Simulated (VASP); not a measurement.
# CeRu2 (I4/mmm) in VASP: single point with r2SCAN

Aim: the single point of CeRu2 with r2SCAN.

All numbers are computed with VASP 6.6.1; they aren't measurements. Logs are shortened: lines on timing, memory, paths and dates and some standing lists are left out, and cuts for length are marked.

### Step 1. The cell of the first run

It takes space group I4/mmm (No. 139, tetragonal). Conventional cell: a = 3.536 Å, b = 3.536 Å, c = 8.597 Å, α = 90.00°, β = 90.00°, γ = 90.00°. Ru (site symmetry 4mm) has 5 Ce at 2.86 to 2.88 Å and 9 Ru at 2.87 to 3.54 Å within 3.8 Å. Ce (site symmetry 4/mmm) has 10 Ru at 2.86 to 2.88 Å and 4 Ce at 3.54 Å within 3.8 Å.

### Step 2. Single point, r2SCAN

Input file POSCAR:

```
CeRu2
1.0
    0.0000000000      3.5361160000      0.0000000000
    3.5361160000      0.0000000000      0.0000000000
    1.7680580000      1.7680580000     -4.2987320000
Ru Ce
2 1
Direct
    0.3330000000      0.3330000000      0.3340000000
    0.6670000000      0.6670000000      0.6660000000
    0.0000000000      0.0000000000      0.0000000000
```

Input file INCAR.step1:

```
PREC     = Accurate       # precision mode
ENCUT    = 800            # plane-wave cutoff, eV
ISMEAR   = 1              # smearing method
SIGMA    = 0.088          # smearing width, eV
LREAL    = F              # projectors in reciprocal space
LASPH    = T              # aspherical terms in the spheres
NELM     = 200            # most SCF steps
NBANDS   = 27             # bands
GGA      = PE             # functional
ALGO     = Normal         # electronic algorithm
EDIFF    = 1E-5           # SCF threshold, eV
LWAVE    = T              # write WAVECAR
LCHARG   = F              # write CHGCAR
GGA_COMPAT= F            
LMAXMIX  = 6              # l up to which the mixer works
```

Input file INCAR.step2:

```
PREC     = Accurate       # precision mode
ENCUT    = 800            # plane-wave cutoff, eV
EDIFF    = 1E-6           # SCF threshold, eV
ISMEAR   = 1              # smearing method
SIGMA    = 0.088          # smearing width, eV
LREAL    = F              # projectors in reciprocal space
LASPH    = T              # aspherical terms in the spheres
NELM     = 200            # most SCF steps
ALGO     = Normal         # electronic algorithm
ISIF     = 2              # what is computed and relaxed
LWAVE    = F              # write WAVECAR
LCHARG   = T              # write CHGCAR
METAGGA  = R2SCAN         # meta-GGA
LMIXTAU  = T            
LELF     = T              # ELF
LVHAR    = T            
NBANDS   = 27             # bands
ISTART   = 1            
GGA_COMPAT= F            
LMAXMIX  = 6              # l up to which the mixer works
```

Input file KPOINTS:

```
regular mesh
0
Gamma
  7 7 7
```

Potentials or basis: VASP PAW PBE potentials, release 64 (Ru_pv, Ce).

Launch:

```sh
$ cat potpaw_PBE.64/Ru_pv/POTCAR potpaw_PBE.64/Ce/POTCAR > POTCAR
$ cp INCAR.step1 INCAR
$ mpirun -np 1 vasp_std > vasp.out
$ cp INCAR.step2 INCAR
$ mpirun -np 1 vasp_std > vasp.out
```

OUTCAR:

```text
PREC = Accurate
   ENCUT = 800
   EDIFF = 1E-6
   ISMEAR = 1
   LREAL = F
   LASPH = T
   NELM = 200
   ISIF = 2
   METAGGA = R2SCAN
   ISTART = 1

 ion  position               nearest neighbor table
   1  0.333  0.333  0.334-   3 2.86   2 2.87   2 2.88   2 2.88   2 2.88   2 2.88   3 2.88   3 2.88
                             3 2.88   3 2.88
   2  0.667  0.667  0.666-   3 2.86   1 2.87   1 2.88   1 2.88   1 2.88   1 2.88   3 2.88   3 2.88
                             3 2.88   3 2.88
   3  0.000  0.000  0.000-   2 2.86   1 2.86   2 2.88   2 2.88   2 2.88   1 2.88   1 2.88   1 2.88
                             1 2.88   2 2.88

  LATTYP: Found a body centered tetragonal cell.
 ALAT       =     3.5361160000
 C/A-ratio  =     2.4313297414

  Lattice vectors:

 A1 = (  -1.7680580000,   1.7680580000,   4.2987320000)
 A2 = (   1.7680580000,  -1.7680580000,   4.2987320000)
 A3 = (   1.7680580000,   1.7680580000,  -4.2987320000)

Analysis of symmetry for initial positions (statically):
=====================================================================
 Subroutine PRICEL returns:
 Original cell was already a primitive cell.

 Routine SETGRP: Setting up the symmetry group for a
 body centered tetragonal supercell.

 Subroutine GETGRP returns: Found 16 space group operations
 (whereof 16 operations were pure point group operations)
 out of a pool of 16 trial point group operations.

The static configuration has the point symmetry D_4h.

Analysis of symmetry for dynamics (positions and initial velocities):
=====================================================================
 Subroutine PRICEL returns:
 Original cell was already a primitive cell.

 Routine SETGRP: Setting up the symmetry group for a
 body centered tetragonal supercell.

 Subroutine GETGRP returns: Found 16 space group operations
 (whereof 16 operations were pure point group operations)
 out of a pool of 16 trial point group operations.

The dynamic configuration has the point symmetry D_4h.

 Subroutine INISYM returns: Found 16 space group operations
 (whereof 16 operations are pure point group operations),
 and found     1 'primitive' translations

----------------------------------------------------------------------------------------

                                     Primitive cell

  volume of cell :      53.7518

  direct lattice vectors                    reciprocal lattice vectors
     0.000000000  3.536116000  0.000000000     0.000000000  0.282796153  0.116313369
     3.536116000  0.000000000  0.000000000     0.282796153  0.000000000  0.116313369
     1.768058000  1.768058000 -4.298732000     0.000000000  0.000000000 -0.232626737

  length of vectors
     3.536116000  3.536116000  4.973042830     0.305781726  0.305781726  0.232626737

  position of ions in fractional coordinates (direct lattice)
     0.333000000  0.333000000  0.334000000
     0.667000000  0.667000000  0.666000000
     0.000000000  0.000000000  0.000000000

  ion indices of the primitive-cell ions
   primitive index   ion index
                 1           1
                 2           2
                 3           3

----------------------------------------------------------------------------------------

 KPOINTS: regular mesh

Automatic generation of k-mesh.
 Grid dimensions read from file:
 generate k-points for:    7    7    7

 Generating k-lattice:

  Cartesian coordinates                     Fractional coordinates (reciprocal lattice)
     0.000000000  0.040399450  0.016616196     0.142857143  0.000000000  0.000000000
     0.040399450  0.000000000  0.016616196     0.000000000  0.142857143  0.000000000
     0.000000000  0.000000000 -0.033232391     0.000000000  0.000000000  0.142857143

  Length of vectors
     0.043683104  0.043683104  0.033232391

  Shift w.r.t. Gamma in fractional coordinates (k-lattice)
     0.000000000  0.000000000  0.000000000

 Subroutine IBZKPT returns following result:
 ===========================================

 Found     40 irreducible k-points:

 Following reciprocal coordinates:
            Coordinates               Weight
  0.000000  0.000000  0.000000      1.000000
  0.142857  0.000000 -0.000000      8.000000
  0.285714  0.000000 -0.000000      8.000000
  0.428571  0.000000 -0.000000      8.000000
  0.142857  0.142857 -0.000000      8.000000
  0.285714  0.142857 -0.000000     16.000000
[... 16 lines left out ...]
  0.285714  0.285714  0.142857      8.000000
  0.428571  0.285714  0.142857     16.000000
 [... further k-points ...]
   k-points           NKPTS =     40   k-points in BZ     NKDIM =     40   number of bands    NBANDS=     27
   number of dos      NEDOS =    301   number of ions     NIONS =      3
   total plane-waves  NPLWV =  62208
   dimension x,y,z NGX =    36 NGY =   36 NGZ =   48
   dimension x,y,z NGXF=    72 NGYF=   72 NGZF=   96
   ions per type =               2   1
   NGX,Y,Z   is equivalent  to a cutoff of  16.92, 16.92, 16.05 a.u.
   NGXF,Y,Z  is equivalent  to a cutoff of  33.85, 33.85, 32.09 a.u.
 SYSTEM =  unknown system
   PREC   = accura    normal or accurate (medium, high low for compatibility)
   ISTART =      1    job   : 0-new  1-cont  2-samecut
   ICHARG =      0    charge: 1-file 2-atom 10-const
   ISPIN  =      1    spin polarized calculation?
   LNONCOLLINEAR =      F non collinear calculations
   LSORBIT =      F    spin-orbit coupling
   LASPH  =      T    aspherical Exc in radial PAW
   ENCUT  =  800.0 eV  58.80 Ry    7.67 a.u.   8.16  8.16 11.47*2*pi/ulx,y,z
   NELM   =    200;   NELMIN=  2; NELMDL=  0     # of ELM steps
   EDIFF  = 0.1E-05   stopping-criterion for ELM
   LREAL  =      F    real-space projection
   EDIFFG = 0.1E-04   stopping-criterion for IOM
   NSW    =      0    number of steps for IOM
   IBRION =     -1    ionic relax: 0-MD 1-quasi-New 2-CG
   NFREE  =      0    steps in history (QN), initial steepest desc. (CG)
   ISIF   =      2    stress and relaxation
   ISYM   =      2    0-nonsym 1-usesym 2-fastsym
   POTIM  = 0.5000    time-step for ionic-motion
   TEBEG  =    0.0;   TEEND  =   0.0 temperature during run
   PSTRESS=    0.0 pullay stress
   NELECT =      40.0000    total number of electrons
   NUPDOWN=      -1.0000    fix difference up-down
   EMIN   =  10.00;   EMAX   =-10.00  energy-range for DOS
   EFERMI =   0.00;   METHOD = LEGACY
   ISMEAR =     1;   SIGMA  =   0.09  broadening in eV -4-tet -1-fermi 0-gaus
   EFERMI_NEDOS =   21; number of points for ismear=-14 and -15
   IALGO  =     38    algorithm
   IMIX   =      4    mixing-type and parameters
     AMIX     =   0.40;   BMIX     =  1.00
     AMIX_MAG =   1.60;   BMIX_MAG =  1.00
  volume/ion in A,a.u.               =      17.92       120.91
  Fermi-wavevector in a.u.,A,eV,Ry     =   1.483532  2.803470 29.944632  2.200868
  Thomas-Fermi vector in A             =   2.597182
   LORBIT       =      0    0 simple, 1 ext, 2 COOP (PROOUT), +10 PAW based schemes
   METAGGA = R2SCAN    functional components
   LHFCALC =     F    Hartree Fock is set to
   AEXX    =    0.0000 exact exchange contribution
   IVDW    =     0    specifies the selected vdW correction
   LEPSILON=     F    determine dielectric tensor
   LRPA    =     F    only Hartree local field effects (RPA)
 non-spin polarized calculation
 Methfessel and Paxton  Order N= 1 SIGMA  =   0.09
  energy-cutoff  :      800.00
  volume of cell :       53.75
 maximum number of plane-waves:      2777
 NGX is ok and might be reduce to    36
   NGX = 17   NGY = 17   NGZ = 23

 number of electron      40.0000003 magnetization

 Free energy of the ion-electron system (eV)
  ---------------------------------------------------
  ext. energy  EPLUGINS =         0.00000000
  ---------------------------------------------------
  free energy    TOTEN  =       -81.22135534 eV

  energy without entropy =      -81.22197072  energy(sigma->0) =      -81.22156047

 E-fermi :  10.6314     XC(G=0): -13.6995

 val. band max:       10.6097849801   @ k =  -0.4286   0.0000   0.2857
 cond. band min:      10.6355895648   @ k =   0.4286   0.4286   0.1429
 fundamental gap:      0.0258045847
 Fermi energy:        10.6314414421

 k-point     1 :       0.0000    0.0000    0.0000
  band No.  band energies     occupation
      1     -32.9817      2.00000
      2     -32.8847      2.00000
      3     -32.8847      2.00000
      4     -32.7168      2.00000
      5     -32.7115      2.00000
      6     -32.7115      2.00000
[... 19 lines left out ...]
     26      12.0407     -0.00000
     27      12.2881     -0.00000

 k-point     2 :       0.1429    0.0000   -0.0000
  band No.  band energies     occupation
      1     -32.9809      2.00000
      2     -32.8950      2.00000
      3     -32.8757      2.00000
      4     -32.7241      2.00000
      5     -32.7193      2.00000
      6     -32.7091      2.00000
[... 19 lines left out ...]
     26      12.0054     -0.00000
     27      12.0470     -0.00000

 k-point     3 :       0.2857    0.0000   -0.0000
  band No.  band energies     occupation
      1     -32.9844      2.00000
      2     -32.9128      2.00000
      3     -32.8509      2.00000
      4     -32.7463      2.00000
      5     -32.7415      2.00000
      6     -32.6975      2.00000
[... 19 lines left out ...]
     26      11.9758     -0.00000
     27      12.0439     -0.00000

 k-point     4 :       0.4286    0.0000   -0.0000
  band No.  band energies     occupation
      1     -32.9922      2.00000
      2     -32.9245      2.00000
      3     -32.8164      2.00000
      4     -32.7738      2.00000
      5     -32.7585      2.00000
      6     -32.6911      2.00000
[... 19 lines left out ...]
     26      12.1637     -0.00000
     27      12.1798     -0.00000
[... 516 lines left out ...]
      4     -32.7461      2.00000
      5     -32.7125      2.00000
      6     -32.7039      2.00000
[... 19 lines left out ...]
     26      12.0090     -0.00000
     27      12.0497     -0.00000

 k-point    23 :       0.2857    0.2857    0.1429
  band No.  band energies     occupation
      1     -32.9807      2.00000
      2     -32.9260      2.00000
      3     -32.8631      2.00000
      4     -32.7983      2.00000
      5     -32.7092      2.00000
      6     -32.6891      2.00000
[... 19 lines left out ...]
     26      11.9956     -0.00000
     27      12.0569     -0.00000

 k-point    24 :       0.4286    0.2857    0.1429
  band No.  band energies     occupation
      1     -32.9747      2.00000
      2     -32.9403      2.00000
      3     -32.8838      2.00000
      4     -32.7829      2.00000
      5     -32.7120      2.00000
      6     -32.6921      2.00000
[... 19 lines left out ...]
     26      11.9566     -0.00000
     27      12.0633     -0.00000

 [... further k-points ...]

------------------------ aborting loop because EDIFF is reached ----------------------------------------

  FORCE on cell =-STRESS in cart. coord.  units (eV):
  Direction    XX          YY          ZZ          XY          YZ          ZX
  --------------------------------------------------------------------------------------
  -------------------------------------------------------------------------------------
  Total       -1.5632987     -1.5632987     -2.4497837      0.0000000      0.0000000      0.0000000
  in kB      -46.5971297    -46.5971297    -73.0205227      0.0000000      0.0000000      0.0000000
  external PRESSURE =     -55.4049274 kB  Pullay stress =       0.0000000 kB

 VOLUME and BASIS-vectors are now :
 -----------------------------------------------------------------------------
  energy-cutoff  :      800.00
  volume of cell :       53.75
      direct lattice vectors                 reciprocal lattice vectors
     0.000000000  3.536116000  0.000000000     0.000000000  0.282796153  0.116313369
     3.536116000  0.000000000  0.000000000     0.282796153  0.000000000  0.116313369
     1.768058000  1.768058000 -4.298732000     0.000000000  0.000000000 -0.232626737

 POSITION                                       TOTAL-FORCE (eV/Angst)
 -----------------------------------------------------------------------------------
      1.76806      1.76806     -1.43578         0.000000      0.000000     -0.543023
      3.53612      3.53612     -2.86296         0.000000      0.000000      0.543023
      0.00000      0.00000      0.00000         0.000000      0.000000      0.000000
 -----------------------------------------------------------------------------------
    total drift:                                0.000000     -0.000000      0.000000

  FREE ENERGIE OF THE ION-ELECTRON SYSTEM (eV)
  ---------------------------------------------------
  free  energy   TOTEN  =       -81.2213553407 eV

  energy  without entropy=      -81.2219707169  energy(sigma->0) =      -81.22156047
```

Run time: 8.1 min. Hardware: 1 thread of Intel Xeon 8481C, shared host; peak memory 0.35 GiB.

What came out:

| Quantity | Value |
| --- | --- |
| Free energy | -81.2214 eV |
| Pressure | -5.5 GPa |
| Largest force | 0.543 eV/Å |
| Band gap on the k mesh | zero (bands 20 and 21 overlap by 0.67 eV) |

Forces in eV/Å, atoms in the order of the input:
```
Ru   0.000  0.000 -0.543
Ru   0.000  0.000  0.543
Ce   0.000  0.000  0.000
```

Caveat: the cell stands under tension; the PAW data sets were made with another functional, which shifts forces and pressure a little; spin-orbit coupling is left out, which moves the levels of the heavy elements; semilocal functionals describe open f shells poorly, which spoils levels, moments and volumes.

The gap in the log of VASP goes by the Fermi energy; the results here count the filled bands.